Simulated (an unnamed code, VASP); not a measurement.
# Cross-check of ZrSi2P4 (ZrSi2P4 monolayer) between VASP and the unnamed code

Wanted: the spread between two codes on one cell, functional and k mesh. The cell is taken from a series of runs on this material, whose earlier steps may have relaxed, scaled, displaced or heated it; both programs get it as it stands.

Program: the unnamed code. Level of theory: plane waves, with VASP 6.6.1 beside it; PBE. Results are calculated unless marked as measured.

## Step 1: Set-up

The cell holds 7 atoms: 4 P, 2 Si and 1 Zr. Its edges and angles: a = 3.635 Å, b = 3.635 Å, c = 41.575 Å, α = 90.0°, β = 90.0°, γ = 120.0°. Vacuum lies along c.

## Step 2: VASP: single point, PBE

A single point takes one fixed geometry, so differences don't come from the geometry; what else differs is listed under the comparison.

Lines of VASP's logs that name or quote its potential files are left out.

The input, INCAR:

```
SYSTEM = ZrSi2P4
PREC = Accurate
ENCUT = 400
EDIFF = 1E-06
NELM = 120
ISMEAR = -1
SIGMA = 0.05
LREAL = .FALSE.
ALGO = Normal
GGA = PE
NBANDS = 27
LASPH = .TRUE.
LORBIT = 11
LWAVE = .FALSE.
LCHARG = .FALSE.
ISIF = 2
LDIPOL = .TRUE.
IDIPOL = 3
DIPOL = 0.5 0.5 0.323
LVHAR = .TRUE.
GGA_COMPAT = .FALSE.
NELMDL = -8
KPAR = 2
```

The input, POSCAR:

```
ZrSi2P4
1.0
    3.6348899238      0.0000000000      0.0000000000
   -1.8174449619      3.1479070139      0.0000000000
    0.0000000000      0.0000000000     41.5750581192
P Si Zr
4 2 1
Direct
    0.0000000000      0.0000000000      0.2085223682
    0.3333333333      0.6666666667      0.2860157677
    0.3333333333      0.6666666667      0.3607068173
    0.0000000000      0.0000000000      0.4382002168
    0.3333333333      0.6666666667      0.2319365700
    0.3333333333      0.6666666667      0.4147860150
    0.0000000000      0.0000000000      0.3233612925
```

The input, KPOINTS:

```
Automatic mesh
0
Gamma
9 9 1
0 0 0
```

Potentials, in the order of the species: P, Si and Zr_sv (PBE family, release 64).

Command:

```
$ mpirun -np 2 vasp_std
```

Numbers of over 12 decimals in the logs are rounded to 6 here.

Output:

```text
[banner, memory and clock lines left out]
running    2 mpi-ranks, on    1 nodes
 distrk:  each k-point on    1 cores,    2 groups
 distr:  one band on    1 cores,    1 groups

 POSCAR found type information on POSCAR P SiZr
 POSCAR found :  3 types and       7 ions
 LDA part: xc-table for (Slater+PW92), standard interpolation
 POSCAR, INCAR and KPOINTS ok, starting setup
 FFT: planning ... GRIDC
 FFT: planning ... GRID_SOFT
 FFT: planning ... GRID
 WAVECAR not read
 entering main loop
       N       E                     dE             d eps       ncg     rms          rms(c)
DAV:   1     0.265374116642E+03    0.26537E+03   -0.13614E+04   752   0.900E+02
DAV:   2    -0.159062018320E+02   -0.28128E+03   -0.27550E+03   889   0.225E+02
DAV:   3    -0.437732836217E+02   -0.27867E+02   -0.27697E+02   918   0.692E+01
DAV:   4    -0.454333882586E+02   -0.16601E+01   -0.16544E+01  1125   0.148E+01
DAV:   5    -0.454833695030E+02   -0.49981E-01   -0.49975E-01   936   0.199E+00
DAV:   6    -0.454844738753E+02   -0.11044E-02   -0.11042E-02   992   0.355E-01
DAV:   7    -0.454845535582E+02   -0.79683E-04   -0.79682E-04  1032   0.549E-02
DAV:   8    -0.454845546326E+02   -0.10745E-05   -0.10746E-05   856   0.953E-03    0.175E+01
DAV:   9    -0.436210040888E+02    0.18636E+01   -0.64377E+00   765   0.109E+01    0.803E+00
DAV:  10    -0.434902127446E+02    0.13079E+00   -0.10554E+00   946   0.498E+00    0.311E+00
DAV:  11    -0.434888238064E+02    0.13889E-02   -0.24372E-01   877   0.252E+00    0.102E+00
DAV:  12    -0.434845824917E+02    0.42413E-02   -0.33679E-02   935   0.811E-01    0.545E-01
DAV:  13    -0.434845983267E+02   -0.15835E-04   -0.46478E-03   848   0.321E-01    0.224E-01
DAV:  14    -0.434846697072E+02   -0.71380E-04   -0.77625E-04   880   0.159E-01    0.487E-02
[...]
DAV:  20    -0.434848683037E+02   -0.18201E-04   -0.16312E-06   631   0.411E-03    0.319E-03
DAV:  21    -0.434848860983E+02   -0.17795E-04   -0.17591E-06   593   0.432E-03    0.138E-03
DAV:  22    -0.434848984206E+02   -0.12322E-04   -0.43385E-07   535   0.219E-03    0.158E-03
DAV:  23    -0.434849023349E+02   -0.39143E-05   -0.65460E-08   471   0.110E-03    0.106E-03
DAV:  24    -0.434849090193E+02   -0.66844E-05   -0.81985E-08   481   0.910E-04    0.239E-04
DAV:  25    -0.434849118313E+02   -0.28120E-05   -0.36811E-08   468   0.556E-04    0.286E-04
DAV:  26    -0.434849138456E+02   -0.20143E-05   -0.31825E-08   473   0.561E-04    0.268E-04
DAV:  27    -0.434849139409E+02   -0.95333E-07   -0.31501E-09   405   0.273E-04
   1 F= -.43484914E+02 E0= -.43479523E+02  d E =-.107820E-01
```

From OUTCAR (step 2):

```text
ion  position               nearest neighbor table
   1  0.000  0.000  0.209-   5 2.31   5 2.31   5 2.31
   2  0.333  0.667  0.286-   5 2.25   7 2.61   7 2.61   7 2.61
   3  0.333  0.667  0.361-   6 2.25   7 2.61   7 2.61   7 2.61
   4  0.000  0.000  0.438-   6 2.31   6 2.31   6 2.31
   5  0.333  0.667  0.232-   2 2.25   1 2.31   1 2.31   1 2.31
   6  0.333  0.667  0.415-   3 2.25   4 2.31   4 2.31   4 2.31
   7  0.000  0.000  0.323-   3 2.61   2 2.61   3 2.61   2 2.61   3 2.61   2 2.61

  LATTYP: Found a hexagonal cell.
 ALAT       =     3.6348899238
 C/A-ratio  =    11.4377763813

 Subroutine GETGRP returns: Found 12 space group operations
 (whereof  6 operations were pure point group operations)

The static configuration has the point symmetry C_3v.
 The point group associated with its full space group is D_3h.

 Found     12 irreducible k-points:

   k-points           NKPTS =     12   k-points in BZ     NKDIM =     12   number of bands    NBANDS=     27

   dimension x,y,z NGX =    24 NGY =   24 NGZ =  280
   dimension x,y,z NGXF=    48 NGYF=   48 NGZF=  560

   ENCUT  =  400.0 eV  29.40 Ry    5.42 a.u.   5.93  5.93 67.80*2*pi/ulx,y,z

   NELECT =      40.0000    total number of electrons

 k-points in reciprocal lattice and weights: Automatic mesh
   0.00000000  0.00000000  0.00000000       0.012
   0.11111111  0.00000000  0.00000000       0.074
   0.22222222  0.00000000  0.00000000       0.074
   0.33333333  0.00000000  0.00000000       0.074
   0.44444444  0.00000000  0.00000000       0.074
   0.11111111  0.11111111  0.00000000       0.074
   0.22222222  0.11111111  0.00000000       0.148
   0.33333333  0.11111111  0.00000000       0.148
   0.44444444  0.11111111  0.00000000       0.074
   0.22222222  0.22222222  0.00000000       0.074
   0.33333333  0.22222222  0.00000000       0.148
   0.33333333  0.33333333  0.00000000       0.025

 dipolmoment           0.000000      0.000000     -0.000004 electrons x Angstroem

 average (electrostatic) potential at core
       1 -90.3777       2 -89.6476       3 -89.6476       4 -90.3777       5 -91.9898
       6 -91.9899       7 -85.4672

 E-fermi :  -2.1687

 k-point     1 :       0.0000    0.0000    0.0000
  band No.  band energies     occupation
    ...
     16      -3.2063      2.00000
     17      -3.2063      2.00000
     18      -2.9283      2.00000
     19      -2.1918      1.22778
     20      -2.1918      1.22778
     21      -1.3865      0.00000
     22       0.0650      0.00000
     23       0.2455      0.00000
     24       0.6736      0.00000
     25       0.6736      0.00000
    ...

 k-point     2 :       0.1111    0.0000    0.0000
  band No.  band energies     occupation
    ...
     16      -3.7220      2.00000
     17      -3.1824      2.00000
     18      -3.0179      2.00000
     19      -2.4606      1.99420
     20      -2.4068      1.98306
     21      -1.3347      0.00000
     22       0.2908      0.00000
     23       0.3107      0.00000
     24       0.9115      0.00000
     25       1.0402      0.00000
    ...

 k-point     3 :       0.2222    0.0000    0.0000
  band No.  band energies     occupation
    ...
     16      -4.0882      2.00000
     17      -3.3899      2.00000
     18      -2.9991      2.00000
     19      -2.8746      2.00000
     20      -2.8545      2.00000
     21      -1.6204      0.00003
     22      -0.1564      0.00000
     23      -0.1018      0.00000
     24       0.9801      0.00000
     25       1.0625      0.00000
    ...

  Total       -0.0899586     -0.0899586     -0.1370033      0.0000000      0.0000000      0.0000000
  in kB       -0.3029754     -0.3029754     -0.4614193      0.0000000      0.0000000      0.0000000
  external PRESSURE =      -0.3557900 kB  Pullay stress =       0.0000000 kB

  energy-cutoff  :      400.00
  volume of cell :      475.71
      direct lattice vectors                 reciprocal lattice vectors
     3.634889924  0.000000000  0.000000000     0.275111495  0.158835696  0.000000000
    -1.817444962  3.147907014  0.000000000     0.000000000  0.317671391  0.000000000
     0.000000000  0.000000000 41.575058119     0.000000000  0.000000000  0.024052883

 POSITION                                       TOTAL-FORCE (eV/Angst)
 -----------------------------------------------------------------------------------
      0.00000      0.00000      8.66933         0.000000      0.000000      0.016951
     -0.00000      2.09860     11.89112        -0.000000     -0.000000     -0.020139
     -0.00000      2.09860     14.99641        -0.000000     -0.000000      0.020139
      0.00000      0.00000     18.21820         0.000000      0.000000     -0.016951
     -0.00000      2.09860      9.64278        -0.000000     -0.000000     -0.001447
     -0.00000      2.09860     17.24475        -0.000000      0.000000      0.001447
      0.00000      0.00000     13.44376         0.000000     -0.000000     -0.000000
 -----------------------------------------------------------------------------------
    total drift:                               -0.000000      0.000000     -0.000068

  FREE ENERGIE OF THE ION-ELECTRON SYSTEM (eV)
  ---------------------------------------------------
  free  energy   TOTEN  =       -43.4849139409 eV

  energy  without entropy=      -43.4741319478  energy(sigma->0) =      -43.47952294

 vacuum level on the upper side and lower side of the slab         3.403         3.403

 total charge
# of ion       s       p       d       tot
------------------------------------------
    1        1.062   1.440   0.000   2.501
    2        1.029   1.547   0.000   2.575
    3        1.029   1.547   0.000   2.575
    4        1.062   1.440   0.000   2.501
    5        0.739   0.846   0.000   1.586
    6        0.739   0.846   0.000   1.586
    7        2.174   6.009   1.631   9.814
--------------------------------------------------
tot          7.834  13.675   1.631  23.140

[... 3 further parts left out ...]
```

The gap is under twice the smearing width, so the edge states are partly filled and the run can't tell a small gap from a semimetal.

## Step 3: unnamed code: single point, PBE

The unnamed code runs on its default PAW (the set named soft_2) files.

The same cell, functional, mesh and smearing now go to the unnamed code, which takes its cutoff from its data sets.

The input, input.yaml:

```yaml
crystal:
  lattice:
    - [3.6348899238, 0.0, 0.0]
    - [-1.8174449619, 3.1479070139, 0.0]
    - [0.0, 0.0, 41.5750581192]
  atoms:
    - { symbol: P, position: [0.0, 0.0, 0.2085223682] }
    - { symbol: Si, position: [0.3333333333, 0.6666666667, 0.23193657] }
    - { symbol: P, position: [0.3333333333, 0.6666666667, 0.2860157677] }
    - { symbol: Zr, position: [0.0, 0.0, 0.3233612925] }
    - { symbol: P, position: [0.3333333333, 0.6666666667, 0.3607068173] }
    - { symbol: Si, position: [0.3333333333, 0.6666666667, 0.4147860151] }
    - { symbol: P, position: [0.0, 0.0, 0.4382002168] }
kpoints:
  mp_grid: { grid: [9, 9, 1] }
hamiltonian:
  xc: pbe
scf:
  occupations: { method: fermi_dirac, width: 0.05 }
efield:
  axis: 3
  dipole_correction: true
  ramp_width: 0.05
output:
  forces: true
  band_densities:
    - { e_range: [-2.0, 0] }
    - { e_range: [-1.0, 0] }
    - { e_range: [0, 1.5] }
  write_potential: true
  write_density: true
  volumetric_format: npy
  elf: true
```

Command:

```
$ dft run input.yaml --threads 4 --pin off --max-ram 8192MiB --backend cpu --events-out ev --progress --plain --runs-dir out
```

Output:

```text
Engine: dft, x86_64-unknown-linux-gnu
Pseudopotentials: kind: paw
Pseudopotential: P, paw, valence charge 5, recommended cutoff 420 eV (normal), P.paw
Pseudopotential: Si, paw, valence charge 4, recommended cutoff 420 eV (normal), Si.paw
Pseudopotential: Zr, paw, valence charge 12, recommended cutoff 420 eV (normal), Zr.paw
Functional definition: PBE
  parameter kappa = 0.804
  parameter beta = 0.066725
  exchange = pbe_x(kappa = kappa, mu = beta*pi^2/3)
  correlation = pbe_c(beta = beta)
Crystal: 7 atoms, lattice volume = 475.714 Å³
Basis set: ecut = 420 eV, 9187 PW (Γ), exchange–correlation on 50×50×576 points (8 copies of the dense FFT grid, shifted against one another)
Bands: 27, of which v1, the nominal top of the filled ones, is band 20 counted from 1 (19 counted from 0)
Symmetry: 6 space group operations
k-points: 12 of 81 (time reversal used)
Non-local potential: P, projectors of the file, l = 0: 2, l = 1: 2, l = 2: 2
Non-local potential: Si, projectors of the file, l = 0: 2, l = 1: 2, l = 2: 2
Non-local potential: Zr, projectors of the file, l = 0: 3, l = 1: 2, l = 2: 2, l = 3: 2
PAW form: soft (Blöchl's): semilocal exchange-correlation on the pseudo side does not see the compensation charge
PAW one-centre angular grid: P, 110 points (default); XC on 64 Gauss nodes
PAW one-centre angular grid: Si, 110 points (default); XC on 64 Gauss nodes
PAW one-centre angular grid: Zr, 590 points (default); XC on 64 Gauss nodes
Initial density: superposition of atomic densities (neutral atoms: chi_scale 0, normalization atom), corrected by the library's trained network
Initial wavefunctions: pseudopotential atomic-orbital guess
Functional: x = pbe(κ = 0.804, μ = 0.219515), c = pbe(β = 0.066725)
SCF iter   1: F=—  HF=-8480.806455 eV  |F-HF|=—  |Δ(HF+E_count)|=         —  Δρ=3.02e-3  dr2=8.39e-2  ethr=1.77e-3  p=0.000 e·Å  D=4.32e-7 V/Å  ΔV_dip=-0.00 eV  dr2_dipole=2.42e-9  V_vac-E_F(+/−)=5.48/5.48 eV  ⟨swp⟩=10.8  Hψ=2292  notcnv=0  defer=3
efield: sawtooth ramp at fractional position 0.7984 (placed from the atoms, in the widest stretch of the axis that holds none; the zero of the levels goes with the place), width 0.0500; the density the first Hamiltonian is built on has a dipole p = 0.000 e·Å; the dipole correction subtracts the counter field D = 4.32e-7 V/Å, which shifts the + side's vacuum level by -0.00 eV against the − side's; the planar-averaged density in the ramp window peaks in size at 1.5e-6 e/Å³
preconditioner: auto → LDOS  [metal: Δε(μ)=0.075 eV  Ē_g=7.623 eV  σ=0.050 eV  W_gap=0.36  n_scr=22 (ndim 8)  ℏωp=9.6 eV  f_vac=0.673  D(μ)=1.25/eV (n_scr^D=8)  β→1.0]
SCF iter   2: F=—  HF=-8480.816223 eV  |F-HF|=—  |Δ(HF+E_count)|=   9.77e-3  Δρ=2.05e-3  dr2=1.31e-1  ethr=2.10e-4  p=-0.000 e·Å  D=-4.20e-6 V/Å  ΔV_dip=0.00 eV  dr2_dipole=4.20e-8  V_vac-E_F(+/−)=5.45/5.45 eV  ⟨swp⟩=3.5  Hψ=727  notcnv=0  defer=18
SCF iter   3: F=—  HF=-8480.798561 eV  |F-HF|=—  |Δ(HF+E_count)|=   1.77e-2  Δρ=4.20e-4  dr2=1.52e-3  ethr=2.10e-4  p=0.000 e·Å  D=6.15e-6 V/Å  ΔV_dip=-0.00 eV  dr2_dipole=3.43e-8  V_vac-E_F(+/−)=5.60/5.60 eV  ⟨swp⟩=2.8  Hψ=513  notcnv=0  defer=18
SCF iter   4: F=—  HF=-8480.798862 eV  |F-HF|=—  |Δ(HF+E_count)|=   3.01e-4  Δρ=1.34e-4  dr2=4.76e-4  ethr=3.81e-6  p=-0.000 e·Å  D=-1.80e-6 V/Å  ΔV_dip=0.00 eV  dr2_dipole=1.40e-8  V_vac-E_F(+/−)=5.56/5.56 eV  ⟨swp⟩=2.5  Hψ=494  notcnv=0  defer=18
SCF iter   5: F=—  HF=-8480.798820 eV  |F-HF|=—  |Δ(HF+E_count)|=   4.22e-5  Δρ=7.19e-5  dr2=1.09e-4  ethr=1.19e-6  p=-0.000 e·Å  D=-6.79e-6 V/Å  ΔV_dip=0.00 eV  dr2_dipole=4.27e-9  V_vac-E_F(+/−)=5.59/5.59 eV  ⟨swp⟩=2.0  Hψ=442  notcnv=0  defer=18
SCF iter   6: F=—  HF=-8480.798809 eV  |F-HF|=—  |Δ(HF+E_count)|=   1.14e-5  Δρ=2.32e-5  dr2=4.03e-6  ethr=2.72e-7  p=0.000 e·Å  D=5.62e-7 V/Å  ΔV_dip=-0.00 eV  dr2_dipole=9.24e-10  V_vac-E_F(+/−)=5.59/5.59 eV  ⟨swp⟩=2.0  Hψ=421  notcnv=0  defer=18
SCF iter   7: F=—  HF=-8480.798942 eV  |F-HF|=—  |Δ(HF+E_count)|=   1.34e-4  Δρ=8.49e-6  dr2=6.59e-7  ethr=1.01e-8  p=-0.000 e·Å  D=-3.85e-6 V/Å  ΔV_dip=0.00 eV  dr2_dipole=4.40e-9  V_vac-E_F(+/−)=5.58/5.58 eV  ⟨swp⟩=2.1  Hψ=530  notcnv=0  defer=18
SCF iter   8: F=-8480.798943 eV  HF=-8480.798943 eV  |F-HF|=1.47e-8  |Δ(HF+E_count)|=   3.39e-7  Δρ=1.75e-6  dr2=2.83e-8  ethr=2.50e-10  p=0.000 e·Å  D=3.14e-6 V/Å  ΔV_dip=-0.00 eV  dr2_dipole=2.15e-9  V_vac-E_F(+/−)=5.58/5.58 eV  ⟨swp⟩=18.3  Hψ=3174  notcnv=0
SCF 1 converged in 8 iterations: F = -8480.798943 eV  dr2 = 2.83e-8
  greatest PAW one-centre occupation: 0.996 electrons in one spin orbital (limit 2), on the Zr atom at site 3 (counted from 0), in its partial waves of l = 0
WARN: The output density's exchange-correlation potential varies sharply where the density is thin. Do not read a vacuum level from v_tot or v_xc, or from such a field of the output density. On a cell that repeats whose density bears no net charge and no dipole along the vacuum's axis use v_es (v_loc + v_h of the components); under efield.dipole_correction with no amplitude use v_es + v_field, which holds any externa [...]
SCF converged after 8 iterations
Free energy (F): -8480.798943 eV
Harris-Foulkes:  -8480.798943 eV  (|F-HF|=1.47e-8)
Internal energy: -8480.788160 eV  (E = F + TS)
E sigma→0 (E₀):  -8480.793551 eV
Entropy (-TS):   -0.010783 eV (-1.540 meV/atom)
Fermi energy:    -1.731356 eV
Dipole field:    D = -0.000037 V/Å  (p = -0.000098 e·Å, saw-weighted, corrected)
Work function:   Φ+ = 5.5849 eV   Φ− = 5.5834 eV
Levels:          The Fermi level and band energies are counted from a zero that moves with the ramp; work functions are not
--- Per-component energies (eV) ---
  E_band       = -481.822077
  E_kinetic    = 695.230033
  E_local      = -49875.591338  (includes V_loc(G=0)·N_el)
  E_nonlocal   = 265.346918
  E_hartree    = 24537.878853
  E_xc         = -518.165299
  E_vxc        = -527.558334  (∫ρ·V_xc dr)
  E_paw        = -6256.547408  (= ΣΔE_a)
  E_vpaw       = -114.988609  (= ΣTr[D̂ρ^β])
  E_aug_tail   = 0.000050  (compensation charges beyond the density's cutoff)
  E_efield     = 0.000000  (sawtooth field / dipole correction)
  E_vefield    = 0.000000  (∫n·V_field dr)
  E_ewald      = 22671.060031
  E_smearing   = -0.010783  (= −TS)
  E_closure    = -0.000000  (closes the sum)
  Σ components = -8480.798943   (vs F -8480.798943, Δ=0.00e0)
--- Forces (eV/Å), atoms counted from 1 ---
  atom   1  P      0.00000000    -0.00000000    -0.00030917
  atom   2  Si     0.00000000     0.00000000     0.00020102
  atom   3  P     -0.00000000    -0.00000000     0.00039636
  atom   4  Zr     0.00000000    -0.00000000    -0.00003302
  atom   5  P     -0.00000000    -0.00000000    -0.00030102
  atom   6  Si    -0.00000000     0.00000000    -0.00026368
  atom   7  P      0.00000000    -0.00000000     0.00033006
  max |Σ_I F_I| component: 2.05e-5 eV/Å
--- Band table (eV; the first three rows and the last of 12) ---
  k-point 0: bands = [... 16 lower, -2.7745, -2.4894, -1.7551, -1.7551, -0.9543, 0.4826, 0.6669, 1.1035, ... 3 higher]
  k-point 1: bands = [... 16 lower, -2.7472, -2.5778, -2.0232, -1.9701, -0.8987, 0.7167, 0.7360, 1.3430, ... 3 higher]
  k-point 2: bands = [... 16 lower, -2.9513, -2.5582, -2.4379, -2.4178, -1.1836, 0.2685, 0.3231, 1.4150, ... 3 higher]
  k-point 11: bands = [... 16 lower, -4.1201, -3.9850, -2.8248, -2.0779, -0.3977, 0.5150, 0.6562, 0.9730, ... 3 higher]
--- Band densities, each state counted as filled ---
  window                                       electrons  max residual (eV)  cut levels
  e_range: [-2, 0]                              9.209877             3.4e-9           0
  e_range: [-1, 0]                              3.975309             3.4e-9           0
  e_range: [0, 1.5]                             2.296296             2.8e-4           0
```

Elapsed: 5.2 s, on 4 threads of Intel Xeon Platinum 8488C (Sapphire Rapids), shared host; peak memory 0.88 GiB.

The column dr2 measures how far the density is from self-consistency, as an energy; F and HF (Harris–Foulkes) agree once it is small.

## Step 4: Side by side

Known differences besides the potentials themselves: the cutoff is 420 eV in the unnamed code and 400 eV in VASP. Total energies have different zeros and are not compared.

The largest component of a force difference here is 21 meV/Å. Where the cell holds vacuum, a pressure given here is an average over it and none of the material.

## Step 5: Results

| Quantity | Value |
| --- | --- |
| r.m.s. force difference (single point, PBE) | 8.3 meV/Å |

In words: The r.m.s. force difference is 8.3 meV/Å (single point, PBE), within the 12 meV/Å picked in this series as the mark of a large difference. How closely two codes agree says nothing of how well the functional describes the real material.

[Lines on the potential files, build, host, timing and source positions are cut from VASP's logs without a mark.]

[Logs are printed without paths, hosts, clocks, repeated set-up lines and the standing remarks that a program may print on its own settings, such as how far it seeks lower states.]

[Hosts, paths, dates, database ids (printed as entryN), source tags and the programs' standing remarks are cut or masked in the printed files.]

[VASP runs that did not converge can be left out without a line of their own.]
